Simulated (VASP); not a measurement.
Input:

```xyz
2
Lattice="1.7242 -2.9863 0.0000 1.7242 2.9863 0.0000 0.0000 0.0000 5.5678" Properties=species:S:1:pos:R:3 pbc="T T T"
Tl     1.7242     0.9954     1.3919
Tl     1.7242    -0.9954     4.1758
```

The numbers are results of vdW-DF-cx, VASP's PBE PAW potentials (set 64) (plane waves; VASP 6.6.1), not measurements. Run with 520 eV cut-off, 12×12×7 Γ-centred mesh, first-order Methfessel-Paxton smearing of 0.10 eV, potentials Tl_d.

Question: The ions and cell shape at fixed volume are relaxed. Predict the relaxed structure.

Answer: 
```xyz
2
Lattice="1.7536 -3.0373 0.0000 1.7536 3.0373 0.0000 0.0000 0.0000 5.3827" Properties=species:S:1:pos:R:3 pbc="T T T"
Tl     1.7536     1.0124     1.3457
Tl     1.7536    -1.0124     4.0370
```
Space group P6_3/mmc (194), at a tolerance of 0.03 Å.

Question: How much energy does the relaxation gain?

Answer: The energy (σ→0) changes by -5.0 meV/atom, in 6 ionic steps.

| step | E(σ→0) (eV) | max force (eV/Å) | pressure (GPa) | volume (Å³) |
|---|---|---|---|---|
| 1 | 1.4841 | 0.000 | 0.03 | 57.34 |
| 2 | 1.4805 | 0.000 | 0.04 | 57.34 |
| 3 | 1.4752 | 0.000 | 0.13 | 57.34 |
| 4 | 1.4810 | 0.000 | 0.38 | 57.34 |
| 5 | 1.4741 | 0.000 | 0.20 | 57.34 |
| 6 | 1.4740 | 0.000 | 0.22 | 57.34 |

The crystal is elemental Tl in the hcp structure. This run relaxes it without spin–orbit coupling, which can matter for so heavy an element. Symmetry was kept, so distortions that lower it aren't found.
